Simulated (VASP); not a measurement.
Calculation: PBE GGA, VASP's PBE PAW potentials (set 64) (plane waves; VASP 6.6.1).

A VASP calculation is set up with these files.

### POSCAR
```
Cd(001) slab
1
    3.0048406256     0.0000000000     0.0000000000
   -1.5024203128     2.6022686153     0.0000000000
    0.0000000000     0.0000000000    33.5298042713
Cd
6
Direct
  0.6666670000   0.3333330000   0.3677020000
  0.3333330000   0.6666670000   0.2795040000
  0.6666670000   0.3333330000   0.5440990000
  0.3333330000   0.6666670000   0.4559010000
  0.6666670000   0.3333330000   0.7204960000
  0.3333330000   0.6666670000   0.6322980000
```

KPOINTS:
```
Automatic mesh
0
Gamma
11 11 1
0 0 0
```

**INCAR**
```
NSW=50   ! most ionic steps
SYSTEM=Cd(001) slab
ENCUT=400
LMAXMIX=4
NELMIN=4
DIPOL=0.5 0.5 0.5
EDIFFG=-0.03   ! ionic stop
LREAL=.False.   ! projection in real space or not
SIGMA=0.1
PREC=Normal
EDIFF=1E-5
LASPH=.True.
LDIPOL=.True.
IBRION=2
LWAVE=.True.
ISIF=2
ALGO=Normal   ! blocked Davidson
ISMEAR=1
GGA=PE   ! PBE
LCHARG=.False.
IDIPOL=3
NELM=100
```

POTCAR, in this order: Cd (PBE.64 set). Program: vasp_std.

What VASP printed:

**OSZICAR**
```
       N       E                     dE             d eps       ncg     rms          rms(c)
DAV:   1     0.471847042902E+03    0.47185E+03   -0.31544E+04  1459   0.122E+03
DAV:   2     0.137890750670E+02   -0.45806E+03   -0.45050E+03  1451   0.367E+02
DAV:   3    -0.432725473537E+01   -0.18116E+02   -0.17813E+02  1552   0.791E+01
DAV:   4    -0.446480913371E+01   -0.13755E+00   -0.13723E+00  1504   0.591E+00
DAV:   5    -0.446620260914E+01   -0.13935E-02   -0.13932E-02  1606   0.492E-01    0.650E+00
DAV:   6    -0.422042961022E+01    0.24577E+00   -0.84032E-01  1508   0.721E+00    0.527E+00
DAV:   7    -0.421438693926E+01    0.60427E-02   -0.15758E-01  1465   0.384E+00    0.262E+00
DAV:   8    -0.425208109396E+01   -0.37694E-01   -0.52958E-01  1481   0.796E+00    0.736E-01
DAV:   9    -0.421334375619E+01    0.38737E-01   -0.38652E-01  1701   0.541E+00    0.133E-01
DAV:  10    -0.421289950817E+01    0.44425E-03   -0.16837E-02  1505   0.126E+00    0.150E-01
DAV:  11    -0.421313527656E+01   -0.23577E-03   -0.19128E-03  1506   0.394E-01    0.730E-02
DAV:  12    -0.421324264469E+01   -0.10737E-03   -0.23330E-04  1498   0.170E-01    0.313E-02
DAV:  13    -0.421327232090E+01   -0.29676E-04   -0.10428E-04  1524   0.106E-01    0.335E-02
DAV:  14    -0.421327197608E+01    0.34482E-06   -0.96079E-06   852   0.329E-02
   1 F= -.42132720E+01 E0= -.42125410E+01  d E =-.421327E+01
       N       E                     dE             d eps       ncg     rms          rms(c)
DAV:   1    -0.421352684271E+01   -0.25452E-03   -0.16618E-01  1409   0.195E+00    0.297E-02
DAV:   2    -0.421359721939E+01   -0.70377E-04   -0.74920E-04  1494   0.140E-01    0.110E-02
DAV:   3    -0.421359623122E+01    0.98818E-06   -0.10439E-05   915   0.194E-02    0.835E-03
DAV:   4    -0.421359610760E+01    0.12362E-06   -0.23579E-06   798   0.190E-02
   2 F= -.42135961E+01 E0= -.42128774E+01  d E =-.324132E-03
       N       E                     dE             d eps       ncg     rms          rms(c)
DAV:   1    -0.421374463957E+01   -0.14841E-03   -0.14970E+00  1376   0.585E+00    0.876E-02
DAV:   2    -0.421437793706E+01   -0.63330E-03   -0.67657E-03  1538   0.427E-01    0.345E-02
DAV:   3    -0.421436674757E+01    0.11189E-04   -0.12361E-04  1492   0.986E-02    0.256E-02
DAV:   4    -0.421436445407E+01    0.22935E-05   -0.19976E-05   989   0.557E-02
   3 F= -.42143645E+01 E0= -.42136877E+01  d E =-.109248E-02
       N       E                     dE             d eps       ncg     rms          rms(c)
DAV:   1    -0.421253745475E+01    0.18293E-02   -0.59936E+00  1376   0.117E+01    0.177E-01
DAV:   2    -0.421509699341E+01   -0.25595E-02   -0.27298E-02  1538   0.868E-01    0.714E-02
DAV:   3    -0.421505171466E+01    0.45279E-04   -0.49136E-04  1505   0.198E-01    0.521E-02
DAV:   4    -0.421504278171E+01    0.89329E-05   -0.84223E-05  1395   0.114E-01
   4 F= -.42150428E+01 E0= -.42144563E+01  d E =-.177081E-02
       N       E                     dE             d eps       ncg     rms          rms(c)
DAV:   1    -0.421484293301E+01    0.20878E-03   -0.34393E-01  1376   0.281E+00    0.455E-02
DAV:   2    -0.421498569422E+01   -0.14276E-03   -0.15644E-03  1514   0.206E-01    0.135E-02
DAV:   3    -0.421498320860E+01    0.24856E-05   -0.20258E-05  1006   0.308E-02    0.860E-03
DAV:   4    -0.421498275794E+01    0.45066E-06   -0.19721E-06   751   0.106E-02
   5 F= -.42149828E+01 E0= -.42143757E+01  d E =-.171078E-02
```

OUTCAR:
```
------------------------ aborting loop because EDIFF is reached ----------------------------------------
  FORCE on cell =-STRESS in cart. coord.  units (eV):
  Direction    XX          YY          ZZ          XY          YZ          ZX
  --------------------------------------------------------------------------------------
  Total       -1.3676999     -1.3677002     -0.5095485     -0.0000000      0.0000000      0.0000000
  in kB       -8.3578928     -8.3578948     -3.1138060     -0.0000000      0.0000000      0.0000000
  external PRESSURE =      -6.6098645 kB  Pullay stress =       0.0000000 kB
  volume of cell :      262.18
      direct lattice vectors                 reciprocal lattice vectors
     3.004840626  0.000000000  0.000000000     0.332796352  0.192140042  0.000000000
    -1.502420313  2.602268615  0.000000000     0.000000000  0.384280083  0.000000000
     0.000000000  0.000000000 33.529804271     0.000000000  0.000000000  0.029824212
 POSITION                                       TOTAL-FORCE (eV/Angst)
 -----------------------------------------------------------------------------------
      1.50242      0.86742     12.33327        -0.000000      0.000000     -0.022803
     -0.00000      1.73485      9.36602        -0.000000      0.000000     -0.003389
      1.50242      0.86742     18.26700        -0.000000     -0.000000      0.014983
     -0.00000      1.73485     15.26281         0.000000      0.000000     -0.014983
      1.50242      0.86742     24.16378         0.000000     -0.000000      0.003389
     -0.00000      1.73485     21.19653         0.000000     -0.000000      0.022803
 -----------------------------------------------------------------------------------
    total drift:                                0.000000     -0.000000      0.000000
  FREE ENERGIE OF THE ION-ELECTRON SYSTEM (eV)
  ---------------------------------------------------
  free  energy   TOTEN  =        -4.2149827579 eV

  energy  without entropy=       -4.2131616768  energy(sigma->0) =       -4.21437573

 reached required accuracy - stopping structural energy minimisation
```
(Selected blocks of OUTCAR.)

**CONTCAR**
```
Cd(001) slab
   1.00000000000000
     3.0048406256000000    0.0000000000000000    0.0000000000000000
    -1.5024203128000000    2.6022686152999999    0.0000000000000000
     0.0000000000000000    0.0000000000000000   33.5298042713000015
  Cd
     6
Direct
     0.6666669999999968    0.3333330000000032    0.3678301054226166
     0.3333330000000032    0.6666669999999968    0.2793341893734118
     0.6666669999999968    0.3333330000000032    0.5447988251519021
     0.3333330000000032    0.6666669999999968    0.4552011748480979
     0.6666669999999968    0.3333330000000032    0.7206658106265883
     0.3333330000000032    0.6666669999999968    0.6321698945773835
```

The cell is a thin slab with vacuum, built from Cd (hcp): (001) face.
